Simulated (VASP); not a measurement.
All values below come from PBEsol GGA, VASP's PBE PAW potentials (set 64) (plane waves; VASP).

VASP ran on this input.

File POSCAR:
```
TlIO3
1
    3.0986047471     1.7889799530     2.6263386329
   -3.0986047471     1.7889799530     2.6263386329
   -0.0000000000    -3.5779608786     2.6263386253
Tl I O
1 1 3
Direct
  0.0071730889   0.0071730889   0.0071730889
  0.4996350755   0.4996350755   0.4996350755
  0.9122445851   0.4593086253   0.4593086253
  0.4593086253   0.9122445851   0.4593086253
  0.4593086253   0.4593086253   0.9122445851
```

File KPOINTS:
```
K-points
0
G
5 5 5
```

**INCAR**
```
! general
SYSTEM   = TlIO3
PREC     = Accurate
ENCUT    = 520
LREAL    = .False.
LASPH    = .True.

! electronic loop
EDIFF    = 1E-8
NELM     = 100
ALGO     = Normal
LMAXMIX  = 4

! smearing
ISMEAR   = 0
SIGMA    = 0.01

! functional
GGA      = PS

! ions
IBRION   = 8
NSW      = 1

! output
LWAVE    = .False.
LCHARG   = .False.

! other
LEPSILON = .True.
```

POTCAR, in this order: Tl_d I O (PBE.64 set). Program: vasp_std.

The resulting files:

**OUTCAR**
```
 ion  position               nearest neighbor table
   1  0.007  0.007  0.007-   5 2.89   4 2.89   3 2.89   2 3.79   2 3.79   2 3.79   2 3.83   2 3.83
                             2 3.83
   2  0.500  0.500  0.500-   3 1.84   4 1.84   5 1.84   4 2.63   3 2.63   5 2.63   1 3.79   1 3.79
                             1 3.79   1 3.83   1 3.83   1 3.83
   3  0.912  0.459  0.459-   2 1.84   2 2.63   1 2.89
   4  0.459  0.912  0.459-   2 1.84   2 2.63   1 2.89
   5  0.459  0.459  0.912-   2 1.84   2 2.63   1 2.89
  LATTYP: Found a trigonal (rhomboedric) cell.
 ALAT       =     4.4384068387
 COS(alpha) =     0.0252165606
 Subroutine PRICEL returns:
 Original cell was already a primitive cell.
 Subroutine GETGRP returns: Found  6 space group operations
The static configuration has the point symmetry C_3v.
The dynamic configuration has the point symmetry C_3v.
 Subroutine INISYM returns: Found  6 space group operations
 Subroutine IBZKPT returns following result:
 Found     19 irreducible k-points:

 Following reciprocal coordinates:
            Coordinates               Weight
  0.000000  0.000000  0.000000      1.000000
  0.200000  0.000000  0.000000      6.000000
  0.400000  0.000000  0.000000      6.000000
  0.200000  0.200000  0.000000      6.000000
  0.400000  0.200000  0.000000     12.000000
 -0.400000  0.200000 -0.000000     12.000000
 -0.200000  0.200000  0.000000      6.000000
  0.400000  0.400000  0.000000      6.000000
 -0.400000  0.400000  0.000000      6.000000
  0.200000  0.200000  0.200000      2.000000
  0.400000  0.200000  0.200000      6.000000
 -0.400000  0.200000  0.200000      6.000000
 -0.200000  0.200000  0.200000      6.000000
  0.400000  0.400000  0.200000      6.000000
 -0.400000  0.400000  0.200000     12.000000
 -0.200000  0.400000  0.200000     12.000000
 -0.400000 -0.400000  0.200000      6.000000
  0.400000  0.400000  0.400000      2.000000
...
```

**OSZICAR**
```
...
RMM:   9    -0.343768400400E+00    0.76173E-08    0.11152E-07  5310   0.169E-04    0.350E-05
RMM:  10    -0.343768315326E+00    0.85074E-07   -0.29103E-08  5207   0.905E-05    0.162E-05
RMM:  11    -0.343768311519E+00    0.38070E-08    0.94388E-09  5186   0.589E-05    0.565E-06
 Linear response progress:
  Degree of freedom:   2/  6
       N       E                     dE             d eps       ncg     rms          rms(c)
RMM:   1    -0.342803651603E+00   -0.34280E+00   -0.25629E-01  1548   0.274E+00
RMM:   2    -0.343920892314E+00   -0.11172E-02   -0.30821E-03  1345   0.337E-01    0.547E-02
RMM:   3    -0.343695627896E+00    0.22526E-03   -0.10502E-04  1539   0.528E-02    0.289E-02
RMM:   4    -0.343472803739E+00    0.22282E-03   -0.17929E-05  1526   0.217E-02    0.597E-03
RMM:   5    -0.343459006032E+00    0.13798E-04   -0.15550E-06  1524   0.585E-03    0.228E-03
RMM:   6    -0.343469329724E+00   -0.10324E-04   -0.18144E-07  1531   0.288E-03    0.102E-03
RMM:   7    -0.343477844953E+00   -0.85152E-05   -0.28206E-08  1555   0.784E-04    0.752E-04
RMM:   8    -0.343484110200E+00   -0.62652E-05   -0.17756E-08  1529   0.580E-04    0.122E-04
RMM:   9    -0.343484381820E+00   -0.27162E-06   -0.11615E-08  1551   0.175E-04    0.592E-05
RMM:  10    -0.343484587469E+00   -0.20565E-06   -0.16485E-08  1532   0.788E-05    0.110E-05
RMM:  11    -0.343484528465E+00    0.59004E-07   -0.16265E-08  1638   0.485E-05    0.768E-06
RMM:  12    -0.343484523160E+00    0.53053E-08   -0.16198E-08  1480   0.416E-05    0.298E-06
 Linear response progress:
  Degree of freedom:   3/  6
       N       E                     dE             d eps       ncg     rms          rms(c)
RMM:   1    -0.756719610847E-01   -0.75672E-01    0.13721E-01  8234   0.165E+00
RMM:   2    -0.745449091946E-01    0.11271E-02   -0.83890E-03  4783   0.453E-01    0.499E-01
RMM:   3    -0.728573559189E-01    0.16876E-02   -0.16080E-03  4965   0.131E-01    0.316E-01
RMM:   4    -0.716193668525E-01    0.12380E-02   -0.11121E-03  4926   0.164E-01    0.462E-02
RMM:   5    -0.715677950209E-01    0.51572E-04   -0.16749E-04  5040   0.424E-02    0.223E-02
RMM:   6    -0.716113816998E-01   -0.43587E-04   -0.14544E-04  5088   0.182E-02    0.570E-03
RMM:   7    -0.716217616001E-01   -0.10380E-04    0.38333E-06  5182   0.512E-03    0.256E-03
RMM:   8    -0.716212940594E-01    0.46754E-06   -0.57267E-06  5087   0.231E-03    0.634E-04
RMM:   9    -0.716210531435E-01    0.24092E-06   -0.37757E-06  5211   0.929E-04    0.330E-04
RMM:  10    -0.716204410741E-01    0.61207E-06   -0.22749E-06  5049   0.499E-04    0.457E-05
RMM:  11    -0.716205811042E-01   -0.14003E-06   -0.23580E-06  5354   0.153E-04    0.597E-05
RMM:  12    -0.716207447375E-01   -0.16363E-06   -0.72853E-07  5093   0.104E-04    0.122E-05
RMM:  13    -0.716207264147E-01    0.18323E-07   -0.73507E-07  5382   0.424E-05    0.649E-06
RMM:  14    -0.716207206303E-01    0.57844E-08   -0.89599E-07  6308   0.247E-05    0.197E-06
RMM:  15    -0.716207464062E-01   -0.25776E-07   -0.11468E-06  6316   0.217E-05    0.422E-07
RMM:  16    -0.716207627283E-01   -0.16322E-07   -0.13222E-06  5910   0.199E-05    0.212E-07
RMM:  17    -0.716207622078E-01    0.52056E-09   -0.13176E-06  5703   0.197E-05    0.929E-08
 Linear response progress:
  Degree of freedom:   4/  6
       N       E                     dE             d eps       ncg     rms          rms(c)
RMM:   1    -0.791859446847E-01   -0.79186E-01    0.10664E-02  2204   0.134E+00
RMM:   2    -0.756978089881E-01    0.34881E-02   -0.43662E-03  1437   0.315E-01    0.525E-01
RMM:   3    -0.736067729389E-01    0.20910E-02   -0.16204E-03  1480   0.199E-01    0.309E-01
RMM:   4    -0.722822824949E-01    0.13245E-02   -0.83227E-04  1502   0.125E-01    0.121E-01
RMM:   5    -0.721019519909E-01    0.18033E-03   -0.79441E-05  1509   0.413E-02    0.728E-02
RMM:   6    -0.720257326819E-01    0.76219E-04   -0.10054E-05  1499   0.196E-02    0.114E-02
RMM:   7    -0.720455328379E-01   -0.19800E-04   -0.51591E-07  1514   0.557E-03    0.457E-03
RMM:   8    -0.720431812782E-01    0.23516E-05   -0.12934E-09  1550   0.168E-03    0.334E-03
RMM:   9    -0.720446841520E-01   -0.15029E-05   -0.29113E-07  1507   0.123E-03    0.138E-03
RMM:  10    -0.720445624284E-01    0.12172E-06    0.69591E-07  1527   0.267E-04    0.377E-04
RMM:  11    -0.720446703828E-01   -0.10795E-06    0.68905E-08  1546   0.126E-04    0.217E-04
RMM:  12    -0.720447101359E-01   -0.39753E-07    0.26044E-07  1559   0.485E-05    0.333E-05
RMM:  13    -0.720447668320E-01   -0.56696E-07   -0.14250E-08  1565   0.331E-05    0.198E-05
RMM:  14    -0.720447736391E-01   -0.68072E-08    0.73317E-08  1510   0.190E-05    0.338E-06
 Linear response progress:
  Degree of freedom:   5/  6
       N       E                     dE             d eps       ncg     rms          rms(c)
RMM:   1    -0.376633127281E+00   -0.37663E+00    0.31652E-01  6019   0.350E+00
RMM:   2    -0.364943784128E+00    0.11689E-01   -0.14459E-02  4563   0.596E-01    0.523E-01
RMM:   3    -0.365774866227E+00   -0.83108E-03   -0.22902E-03  4928   0.242E-01    0.257E-01
RMM:   4    -0.366696659754E+00   -0.92179E-03   -0.58142E-04  5047   0.105E-01    0.113E-01
RMM:   5    -0.367067928450E+00   -0.37127E-03   -0.92578E-05  5035   0.583E-02    0.476E-02
RMM:   6    -0.367114071574E+00   -0.46143E-04   -0.15858E-05  5148   0.148E-02    0.114E-02
RMM:   7    -0.367093025113E+00    0.21046E-04   -0.20401E-05  5098   0.626E-03    0.225E-03
RMM:   8    -0.367085494042E+00    0.75311E-05   -0.57770E-06  5225   0.202E-03    0.758E-04
RMM:   9    -0.367086867943E+00   -0.13739E-05   -0.20153E-06  5143   0.899E-04    0.222E-04
RMM:  10    -0.367088460057E+00   -0.15921E-05   -0.39573E-07  5296   0.312E-04    0.138E-04
RMM:  11    -0.367088825445E+00   -0.36539E-06   -0.42555E-07  5209   0.155E-04    0.295E-05
RMM:  12    -0.367088848623E+00   -0.23178E-07   -0.34012E-09  5447   0.796E-05    0.116E-05
RMM:  13    -0.367088882757E+00   -0.34134E-07   -0.50627E-08  5545   0.555E-05    0.459E-06
RMM:  14    -0.367088884928E+00   -0.21703E-08   -0.31171E-08  6132   0.477E-05    0.279E-06
 Linear response progress:
  Degree of freedom:   6/  6
       N       E                     dE             d eps       ncg     rms          rms(c)
RMM:   1    -0.374221092704E+00   -0.37422E+00    0.27611E-01  3637   0.343E+00
RMM:   2    -0.366460378819E+00    0.77607E-02   -0.12883E-02  2781   0.517E-01    0.343E-01
RMM:   3    -0.367463098471E+00   -0.10027E-02   -0.10877E-03  3015   0.157E-01    0.182E-01
RMM:   4    -0.368559789618E+00   -0.10967E-02   -0.36642E-04  2982   0.890E-02    0.566E-02
RMM:   5    -0.368800762628E+00   -0.24097E-03   -0.54161E-05  3093   0.355E-02    0.191E-02
RMM:   6    -0.368791711200E+00    0.90514E-05   -0.20330E-06  3136   0.101E-02    0.551E-03
RMM:   7    -0.368771719707E+00    0.19991E-04   -0.26296E-06  3179   0.352E-03    0.325E-03
RMM:   8    -0.368754508157E+00    0.17212E-04    0.64745E-07  3147   0.188E-03    0.877E-04
RMM:   9    -0.368754104091E+00    0.40407E-06    0.42877E-07  3162   0.854E-04    0.227E-04
RMM:  10    -0.368755212516E+00   -0.11084E-05    0.22083E-07  3170   0.277E-04    0.452E-05
RMM:  11    -0.368754961521E+00    0.25100E-06   -0.10387E-08  3262   0.117E-04    0.141E-05
RMM:  12    -0.368755002286E+00   -0.40765E-07    0.59881E-08  3335   0.694E-05    0.644E-06
RMM:  13    -0.368754986056E+00    0.16230E-07    0.29237E-08  3275   0.523E-05    0.216E-06
RMM:  14    -0.368754990445E+00   -0.43885E-08    0.13803E-08  3507   0.464E-05    0.544E-07
 Linear response finished
```

**OUTCAR**
```
------------------------ aborting loop because EDIFF is reached ----------------------------------------

 HEAD OF MICROSCOPIC STATIC DIELECTRIC TENSOR (INDEPENDENT PARTICLE, excluding Hartree and local field effects)
 ------------------------------------------------------
           6.170080     0.000000     0.000000
           0.000000     6.170080    -0.000001
           0.000000    -0.000001     5.081126
 ------------------------------------------------------

 MACROSCOPIC STATIC DIELECTRIC TENSOR (including local field effects in DFT)
 ------------------------------------------------------
           5.400294     0.000000     0.000000
           0.000000     5.400294    -0.000001
           0.000000    -0.000001     4.572113
 ------------------------------------------------------

 PIEZOELECTRIC TENSOR (including local field effects)  for field in x, y, z        (e  Angst)
          XX          YY          ZZ          XY          YZ          ZX
  --------------------------------------------------------------------------------
  x     0.00000     0.00000     0.00000    -0.96685     0.00000    -1.28093
  y    -0.96685     0.96685    -0.00000     0.00000    -1.28095     0.00000
  z     0.14199     0.14199     0.02764     0.00000    -0.00000     0.00000

 PIEZOELECTRIC TENSOR (including local field effects)  for field in x, y, z        (C/m^2)
          XX          YY          ZZ          XY          YZ          ZX
  --------------------------------------------------------------------------------
  x     0.00000     0.00000     0.00000    -0.17733     0.00000    -0.23494
  y    -0.17733     0.17733    -0.00000     0.00000    -0.23495     0.00000
  z     0.02604     0.02604     0.00507     0.00000    -0.00000     0.00000

 BORN EFFECTIVE CHARGES (including local field effects) (in |e|, cummulative output)
 ---------------------------------------------------------------------------------
 ion    1
    1     2.00523     0.00000     0.00000
    2     0.00000     2.00523    -0.00000
    3     0.00000    -0.00000     1.77691
 ion    2
    1     4.96363     0.00000     0.00000
    2     0.00000     4.96363    -0.00000
    3     0.00000    -0.00000     3.33761
 ion    3
    1    -2.77438    -0.78190    -0.94766
    2    -0.78190    -1.87153    -0.54713
    3    -0.32462    -0.18742    -1.70484
 ion    4
    1    -2.77438     0.78190     0.94766
    2     0.78190    -1.87153    -0.54713
    3     0.32462    -0.18742    -1.70484
 ion    5
    1    -1.42010     0.00000     0.00000
    2     0.00000    -3.22581     1.09426
    3     0.00000     0.37484    -1.70484

   1 f  =   20.577827 THz   129.294302 2PiTHz  686.402435 cm-1    85.103017 meV
             X         Y         Z           dx          dy          dz
      0.000000 -0.000000  0.056517     0.000000    0.000000   -0.001648
      0.000000 -0.000000  3.936633    -0.000000   -0.000000    0.284441
      1.403470  0.810293  4.808463    -0.420804   -0.242951   -0.265070
     -1.403470  0.810293  4.808463     0.420804   -0.242951   -0.265070
      0.000000 -1.620588  4.808463     0.000000    0.485903   -0.265070

   2 f  =   19.131830 THz   120.208833 2PiTHz  638.169155 cm-1    79.122855 meV
             X         Y         Z           dx          dy          dz
      0.000000 -0.000000  0.056517     0.000000   -0.007655   -0.000000
      0.000000 -0.000000  3.936633    -0.000000    0.358077    0.000000
      1.403470  0.810293  4.808463    -0.292840   -0.158197   -0.185916
     -1.403470  0.810293  4.808463     0.292840   -0.158197   -0.185916
      0.000000 -1.620588  4.808463    -0.000000   -0.665411    0.371831

   3 f  =   19.131829 THz   120.208828 2PiTHz  638.169127 cm-1    79.122852 meV
             X         Y         Z           dx          dy          dz
      0.000000 -0.000000  0.056517    -0.007655   -0.000000    0.000000
      0.000000 -0.000000  3.936633     0.358077    0.000000    0.000000
      1.403470  0.810293  4.808463    -0.496339   -0.292840   -0.322015
     -1.403470  0.810293  4.808463    -0.496339    0.292840    0.322015
      0.000000 -1.620588  4.808463     0.010875   -0.000000    0.000000

   4 f  =    9.093685 THz    57.137306 2PiTHz  303.332672 cm-1    37.608441 meV
             X         Y         Z           dx          dy          dz
      0.000000 -0.000000  0.056517    -0.000000    0.000000   -0.006648
      0.000000 -0.000000  3.936633     0.000000   -0.000000    0.447265
      1.403470  0.810293  4.808463     0.270039    0.155907   -0.411593
     -1.403470  0.810293  4.808463    -0.270039    0.155907   -0.411593
      0.000000 -1.620588  4.808463    -0.000000   -0.311814   -0.411593

   5 f  =    7.871308 THz    49.456885 2PiTHz  262.558562 cm-1    32.553098 meV
             X         Y         Z           dx          dy          dz
      0.000000 -0.000000  0.056517     0.030417    0.000000   -0.000000
      0.000000 -0.000000  3.936633    -0.290515   -0.000000    0.000000
      1.403470  0.810293  4.808463     0.001337   -0.404828    0.216066
     -1.403470  0.810293  4.808463     0.001337    0.404828   -0.216066
      0.000000 -1.620588  4.808463     0.702519   -0.000000   -0.000000

   6 f  =    7.871307 THz    49.456883 2PiTHz  262.558551 cm-1    32.553097 meV
             X         Y         Z           dx          dy          dz
      0.000000 -0.000000  0.056517    -0.000000    0.030417    0.000000
      0.000000 -0.000000  3.936633     0.000000   -0.290515   -0.000000
      1.403470  0.810293  4.808463    -0.404828    0.468791    0.124746
     -1.403470  0.810293  4.808463     0.404828    0.468791    0.124746
      0.000000 -1.620588  4.808463    -0.000000   -0.232391   -0.249491

   7 f  =    4.652105 THz    29.230038 2PiTHz  155.177520 cm-1    19.239552 meV
             X         Y         Z           dx          dy          dz
      0.000000 -0.000000  0.056517    -0.097522    0.000000   -0.000000
      0.000000 -0.000000  3.936633     0.373471   -0.000000   -0.000000
      1.403470  0.810293  4.808463    -0.239769   -0.013307    0.586817
     -1.403470  0.810293  4.808463    -0.239769    0.013307   -0.586817
      0.000000 -1.620588  4.808463    -0.216720    0.000000    0.000000

   8 f  =    4.652105 THz    29.230038 2PiTHz  155.177519 cm-1    19.239552 meV
...
```
(Selected blocks of OUTCAR.)

### OUTCAR
```
 val. band max:        3.3757786890   @ k =  -0.4000   0.4000   0.4000

 cond. band min:       6.2709082730   @ k =   0.4000   0.4000   0.4000


 Fermi energy:         3.4387792988

 k-point     1 :       0.0000    0.0000    0.0000
  band No.  band energies     occupation
      1     -16.6829      2.00000
      2     -13.5868      2.00000
      3     -13.5868      2.00000
      4      -5.8877      2.00000
      5      -5.4648      2.00000
      6      -5.4648      2.00000
      7      -5.4178      2.00000
      8      -5.4178      2.00000
      9      -5.4088      2.00000
     10      -2.9614      2.00000
     11      -2.9158      2.00000
     12      -2.9158      2.00000
     13       0.5359      2.00000
     14       1.7187      2.00000
     15       1.7187      2.00000
     16       1.9008      2.00000
     17       1.9401      2.00000
     18       1.9401      2.00000
     19       2.2611      2.00000
     20      10.0161      0.00000
     21      10.2152      0.00000
     22      10.2152      0.00000
     23      10.5361      0.00000

 k-point     2 :       0.2000    0.0000    0.0000
  band No.  band energies     occupation
      1     -16.6105      2.00000
      2     -13.6985      2.00000
      3     -13.5840      2.00000
      4      -6.3170      2.00000
      5      -5.4735      2.00000
      6      -5.4441      2.00000
      7      -5.4215      2.00000
      8      -5.4192      2.00000
      9      -5.4110      2.00000
     10      -3.0870      2.00000
     11      -2.8647      2.00000
     12      -1.9272      2.00000
     13       0.2394      2.00000
     14       1.5438      2.00000
     15       1.7128      2.00000
     16       1.9494      2.00000
     17       2.0030      2.00000
     18       2.2690      2.00000
     19       2.4392      2.00000
     20       9.1031      0.00000
     21       9.4251      0.00000
     22      10.0543      0.00000
     23      10.0848      0.00000

 k-point     3 :       0.4000    0.0000    0.0000
...
```

The band edges are the extremes on the 5×5×5 mesh, which has no points on the zone boundary, so the true gap may be smaller. The dielectric response may not be converged in the k-mesh; for small gaps it tends to come out too large. Unless said otherwise, spin-orbit coupling is left out, though it shifts the bands of the heavy elements here.

The structure comes from a computed database's TlIO3 entry (R3m); how it stands against other phases isn't given here. It was relaxed first.
